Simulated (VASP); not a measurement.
These are r2SCAN meta-GGA, VASP's PBE PAW potentials (set 64) (plane waves; VASP) values and carry that method's errors.

A VASP calculation is set up with these files.

KPOINTS:
```
kpoints
0
Gamma
  7 7 7
0 0 0
```

INCAR:
```
SYSTEM = Sn
PREC = Accurate; ENCUT = 500; LREAL = .FALSE.
LASPH = .TRUE.
EDIFF = 1E-6; NELM = 100; ALGO = Normal
LMAXMIX = 4; LMIXTAU = .TRUE.
ISMEAR = 0; SIGMA = 0.05
METAGGA = R2SCAN
IBRION = 2; NSW = 40; ISIF = 3
EDIFFG = -0.02; PSTRESS = 200
LWAVE = .FALSE.; LCHARG = .FALSE.
```

POSCAR:
```
Sn
1
   -0.0000000000     3.1134819900     3.1134819900
    3.1134819900     0.0000000000     3.1134819900
    3.1134819900     3.1134819900    -0.0000000000
Sn
2
Direct
  0.0000000000   0.0000000000   0.0000000000
  0.2500000000   0.2500000000   0.2500000000
```

POTCAR, in this order: Sn_d (PBE.64 set). Program: vasp_std.

Output

**OSZICAR**
```
       N       E                     dE             d eps       ncg     rms          rms(c)
DAV:   1     0.169133312921E+03    0.16913E+03   -0.15206E+04   724   0.235E+03
DAV:   2    -0.329465994572E+02   -0.20208E+03   -0.19988E+03   720   0.465E+02
DAV:   3    -0.527402761989E+02   -0.19794E+02   -0.19662E+02   794   0.151E+02
DAV:   4    -0.533673518106E+02   -0.62708E+00   -0.62639E+00   818   0.292E+01
DAV:   5    -0.533926936936E+02   -0.25342E-01   -0.25341E-01   982   0.532E+00    0.584E+00
DAV:   6    -0.492420625980E+02    0.41506E+01   -0.13791E+00   806   0.219E+01    0.276E+00
DAV:   7    -0.490072791840E+02    0.23478E+00   -0.50825E-01   760   0.964E+00    0.112E+00
DAV:   8    -0.492083440975E+02   -0.20106E+00   -0.30367E-01   724   0.623E+00    0.292E-01
DAV:   9    -0.491867606735E+02    0.21583E-01   -0.13846E-02   760   0.117E+00    0.216E-01
DAV:  10    -0.491841176390E+02    0.26430E-02   -0.10608E-03   780   0.377E-01    0.194E-01
DAV:  11    -0.491959746076E+02   -0.11857E-01   -0.10831E-02   728   0.115E+00    0.113E-01
DAV:  12    -0.491968588044E+02   -0.88420E-03   -0.10228E-03   744   0.467E-01    0.519E-02
DAV:  13    -0.491969508705E+02   -0.92066E-04   -0.88442E-05   888   0.985E-02    0.306E-02
DAV:  14    -0.491971872596E+02   -0.23639E-03   -0.60529E-05   722   0.108E-01    0.101E-02
DAV:  15    -0.491971956845E+02   -0.84249E-05   -0.11860E-05   570   0.338E-02    0.412E-03
DAV:  16    -0.491971990958E+02   -0.34113E-05   -0.23634E-06   562   0.181E-02    0.289E-03
DAV:  17    -0.491972024972E+02   -0.34014E-05   -0.27544E-06   562   0.177E-02    0.312E-03
DAV:  18    -0.491972024364E+02    0.60772E-07   -0.10354E-07   384   0.449E-03
   1 F= -.41662112E+02 E0= -.41662112E+02  d E =-.416621E+02
       N       E                     dE             d eps       ncg     rms          rms(c)
DAV:   1    -0.743042786964E+02   -0.25107E+02   -0.40759E+02   884   0.284E+02    0.316E+01
DAV:   2    -0.499408069195E+02    0.24363E+02   -0.53349E+01   878   0.223E+02    0.114E+01
DAV:   3    -0.469034759266E+02    0.30373E+01   -0.68885E+00   938   0.471E+01    0.348E+00
DAV:   4    -0.464719830889E+02    0.43149E+00   -0.12642E+00  1062   0.154E+01    0.956E-01
DAV:   5    -0.464730858966E+02   -0.11028E-02   -0.40771E-01   860   0.102E+01    0.440E-01
DAV:   6    -0.466517354551E+02   -0.17865E+00   -0.18685E-01   720   0.607E+00    0.372E-01
DAV:   7    -0.465084393603E+02    0.14330E+00   -0.97885E-02   736   0.453E+00    0.383E-02
DAV:   8    -0.466060629093E+02   -0.97624E-01   -0.34341E-02   720   0.150E+00    0.107E-01
DAV:   9    -0.466044957036E+02    0.15672E-02   -0.16267E-03   966   0.486E-01    0.973E-02
DAV:  10    -0.466066762484E+02   -0.21805E-02   -0.12571E-03   740   0.551E-01    0.567E-02
DAV:  11    -0.466067911333E+02   -0.11488E-03   -0.65906E-05   728   0.913E-02    0.197E-02
DAV:  12    -0.466068151466E+02   -0.24013E-04   -0.18045E-05   720   0.484E-02    0.169E-02
DAV:  13    -0.466068200467E+02   -0.49002E-05   -0.30470E-06   570   0.274E-02    0.881E-03
DAV:  14    -0.466068213581E+02   -0.13114E-05   -0.20697E-06   642   0.235E-02    0.307E-03
DAV:  15    -0.466068200117E+02    0.13465E-05   -0.94504E-07   540   0.161E-02    0.738E-04
DAV:  16    -0.466068213112E+02   -0.12996E-05   -0.48254E-07   538   0.898E-03    0.914E-04
DAV:  17    -0.466068211226E+02    0.18863E-06   -0.76980E-08   360   0.531E-03
   2 F= -.40946709E+02 E0= -.40946453E+02  d E =0.715403E+00
       N       E                     dE             d eps       ncg     rms          rms(c)
DAV:   1    -0.594315534810E+02   -0.12825E+02   -0.29611E+02   784   0.419E+02    0.175E+01
DAV:   2    -0.512467063068E+02    0.81848E+01   -0.14905E+01   904   0.700E+01    0.840E+00
DAV:   3    -0.486307195692E+02    0.26160E+01   -0.76366E+00   932   0.467E+01    0.162E+00
DAV:   4    -0.486801535089E+02   -0.49434E-01   -0.94274E-01   780   0.109E+01    0.361E-01
DAV:   5    -0.487400465853E+02   -0.59893E-01   -0.18448E-01   800   0.411E+00    0.332E-01
DAV:   6    -0.485712082037E+02    0.16884E+00   -0.16401E-01   720   0.410E+00    0.271E-01
DAV:   7    -0.486613091077E+02   -0.90101E-01   -0.49875E-02   720   0.191E+00    0.140E-01
DAV:   8    -0.487417474484E+02   -0.80438E-01   -0.46519E-02   720   0.205E+00    0.532E-02
DAV:   9    -0.487429333609E+02   -0.11859E-02   -0.86585E-04   778   0.328E-01    0.519E-02
DAV:  10    -0.487429371080E+02   -0.37471E-05   -0.35877E-05  1050   0.518E-02    0.566E-02
DAV:  11    -0.487434331106E+02   -0.49600E-03   -0.66128E-05   720   0.985E-02    0.544E-02
DAV:  12    -0.487436328869E+02   -0.19978E-03   -0.18096E-05   720   0.512E-02    0.334E-02
DAV:  13    -0.487439394405E+02   -0.30655E-03   -0.97682E-05   720   0.124E-01    0.312E-02
DAV:  14    -0.487439386749E+02    0.76557E-06   -0.23137E-06   604   0.189E-02
   3 F= -.41843677E+02 E0= -.41843677E+02  d E =-.181565E+00
       N       E                     dE             d eps       ncg     rms          rms(c)
DAV:   1    -0.487176263669E+02    0.26313E-01   -0.16352E-01   814   0.765E+00    0.481E-01
DAV:   2    -0.487113281604E+02    0.62982E-02   -0.10403E-02   918   0.196E+00    0.220E-01
DAV:   3    -0.487097978717E+02    0.15303E-02   -0.40788E-03   928   0.118E+00    0.441E-02
DAV:   4    -0.487097121169E+02    0.85755E-04   -0.34683E-04   720   0.209E-01    0.779E-03
DAV:   5    -0.487097675264E+02   -0.55409E-04   -0.12439E-04   720   0.127E-01    0.559E-03
DAV:   6    -0.487097386664E+02    0.28860E-04   -0.11533E-04   722   0.122E-01    0.543E-03
DAV:   7    -0.487098157413E+02   -0.77075E-04   -0.10947E-05   720   0.344E-02    0.292E-03
DAV:   8    -0.487098351613E+02   -0.19420E-04   -0.65292E-06   580   0.335E-02    0.471E-04
DAV:   9    -0.487098357777E+02   -0.61637E-06   -0.43206E-07   366   0.102E-02
   4 F= -.41844494E+02 E0= -.41844494E+02  d E =-.182383E+00
       N       E                     dE             d eps       ncg     rms          rms(c)
DAV:   1    -0.486979408388E+02    0.11894E-01   -0.22845E-02   816   0.287E+00    0.179E-01
DAV:   2    -0.486970746511E+02    0.86619E-03   -0.14352E-03   918   0.729E-01    0.806E-02
DAV:   3    -0.486968679463E+02    0.20670E-03   -0.54990E-04   928   0.432E-01    0.146E-02
DAV:   4    -0.486968576723E+02    0.10274E-04   -0.49571E-05   720   0.762E-02    0.292E-03
DAV:   5    -0.486968705354E+02   -0.12863E-04   -0.20596E-05   720   0.520E-02    0.224E-03
DAV:   6    -0.486968650129E+02    0.55224E-05   -0.17055E-05   722   0.478E-02    0.214E-03
DAV:   7    -0.486968761192E+02   -0.11106E-04   -0.15224E-06   558   0.139E-02    0.973E-04
DAV:   8    -0.486968795425E+02   -0.34233E-05   -0.10807E-06   540   0.128E-02    0.164E-04
DAV:   9    -0.486968798145E+02   -0.27196E-06   -0.86879E-08   360   0.492E-03
   5 F= -.41844512E+02 E0= -.41844512E+02  d E =-.182400E+00
```

**OUTCAR**
```
------------------------ aborting loop because EDIFF is reached ----------------------------------------
  FORCE on cell =-STRESS in cart. coord.  units (eV):
  Direction    XX          YY          ZZ          XY          YZ          ZX
  --------------------------------------------------------------------------------------
  Total        6.8890550      6.8890550      6.8890550     -0.0000000      0.0000000     -0.0000000
  in kB      201.0707856    201.0707856    201.0707856     -0.0000000      0.0000000     -0.0000000
  external PRESSURE =       1.0707856 kB  Pullay stress =     200.0000000 kB
  volume of cell :       54.89
      direct lattice vectors                 reciprocal lattice vectors
    -0.000000000  3.016456643  3.016456643    -0.165757397  0.165757397  0.165757397
     3.016456643  0.000000000  3.016456643     0.165757397 -0.165757397  0.165757397
     3.016456643  3.016456643  0.000000000     0.165757397  0.165757397 -0.165757397
 POSITION                                       TOTAL-FORCE (eV/Angst)
 -----------------------------------------------------------------------------------
      0.00000      0.00000      0.00000         0.000000      0.000000      0.000000
      1.50823      1.50823      1.50823        -0.000000     -0.000000     -0.000000
 -----------------------------------------------------------------------------------
    total drift:                               -0.000000      0.000000      0.000000
  FREE ENERGIE OF THE ION-ELECTRON SYSTEM (eV)
  ---------------------------------------------------
  free  energy   TOTEN  =       -48.6968798145 eV

  energy  without entropy=      -48.6968798144  energy(sigma->0) =      -48.69687981
  enthalpy is  TOTEN    =       -41.8445119277 eV   P V=        6.8523678867

 reached required accuracy - stopping structural energy minimisation
```
(Selected blocks of OUTCAR.)

File CONTCAR:
```
Sn
   1.00000000000000
    -0.0000000000000000    3.0164566431712272    3.0164566431712272
     3.0164566431712272    0.0000000000000000    3.0164566431712272
     3.0164566431712272    3.0164566431712272    0.0000000000000000
  Sn
     2
Direct
     0.0000000000000000    0.0000000000000000    0.0000000000000000
     0.2500000000000000    0.2500000000000000    0.2500000000000000
```

### OUTCAR
```
 val. band max:        8.2755797194   @ k =   0.0000   0.0000   0.0000

 cond. band min:       8.6742256598   @ k =   0.4286   0.4286   0.0000


 Fermi energy:         8.4740541651

 k-point     1 :       0.0000    0.0000    0.0000
  band No.  band energies     occupation
      1     -14.8019      2.00000
      2     -14.8019      2.00000
      3     -14.8019      2.00000
      4     -14.6992      2.00000
      5     -14.6992      2.00000
      6     -14.1327      2.00000
      7     -14.1326      2.00000
      8     -14.1326      2.00000
      9     -14.0658      2.00000
     10     -14.0658      2.00000
     11      -4.6346      2.00000
     12       8.2756      2.00000
     13       8.2756      2.00000
     14       8.2756      2.00000
     15       9.6098      0.00000
     16      10.4319      0.00000
     17      10.4319      0.00000
     18      10.4319      0.00000

 k-point     2 :       0.1429    0.0000    0.0000
  band No.  band energies     occupation
      1     -14.8279      2.00000
      2     -14.8279      2.00000
      3     -14.7944      2.00000
      4     -14.6613      2.00000
      5     -14.6613      2.00000
      6     -14.1613      2.00000
      7     -14.1613      2.00000
      8     -14.1443      2.00000
      9     -14.0435      2.00000
     10     -14.0435      2.00000
     11      -4.3754      2.00000
     12       5.7887      2.00000
     13       7.7499      2.00000
     14       7.7499      2.00000
     15       9.7258      0.00000
     16      11.0626      0.00000
     17      11.0626      0.00000
     18      12.2491      0.00000

 k-point     3 :       0.2857    0.0000    0.0000
  band No.  band energies     occupation
      1     -14.8556      2.00000
      2     -14.8556      2.00000
      3     -14.7772      2.00000
      4     -14.6108      2.00000
      5     -14.6108      2.00000
      6     -14.1941      2.00000
      7     -14.1940      2.00000
      8     -14.1707      2.00000
      9     -14.0205      2.00000
...
```

Energy and stress use the plane-wave basis of the starting cell. Unless said otherwise, spin-orbit coupling is left out, though it shifts the bands of the heavy elements here.

The compound is Sn in the diamond structure, grey tin, stable below 13 °C at ambient pressure. This run relaxes it under an external pressure of 20 GPa, where the diamond structure is hypothetical: real tin takes denser phases there. Symmetry was kept, so distortions that lower it aren't found.
